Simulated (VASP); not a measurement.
Input:

```xyz
8
Lattice="3.8920 0.0000 0.0000 0.0000 3.8920 0.0000 0.0000 0.0000 26.1292" Properties=species:S:1:pos:R:3 pbc="T T T"
Mg     0.0000     1.9460     8.9365
Mg     1.9460     0.0000    11.6886
Mg     0.0000     1.9460    14.4406
Mg     1.9460     0.0000    17.1926
Se     0.0000     1.9460    11.6886
Se     1.9460     0.0000     8.9365
Se     0.0000     1.9460    17.1926
Se     1.9460     0.0000    14.4406
```

Calculation: PBE GGA, VASP's PBE PAW potentials (set 64) (plane waves; VASP 6.6.1). Settings: PREC = Normal, EDIFF = 1E-5, 400 eV cut-off, 5×5×1 Γ-centred mesh, Gaussian smearing of 0.050 eV, potentials Mg Se.

Question: The ions are relaxed. Predict the relaxed structure.

Answer: 
```xyz
8
Lattice="3.8920 0.0000 0.0000 0.0000 3.8920 0.0000 0.0000 0.0000 26.1292" Properties=species:S:1:pos:R:3 pbc="T T T"
Mg     0.0000     1.9460     9.1223
Mg     1.9460     0.0000    11.5568
Mg     0.0000     1.9460    14.5723
Mg     1.9460     0.0000    17.0069
Se     3.8920     1.9460    11.7512
Se     1.9460     0.0000     8.8200
Se     0.0000     1.9460    17.3092
Se     1.9460     0.0000    14.3780
```

Question: How much energy does the relaxation gain?

Answer: The energy (σ→0) changes by -21.9 meV/atom, in 7 ionic steps.

The cell is a thin slab with vacuum, built from MgSe (rock salt): (100) face.
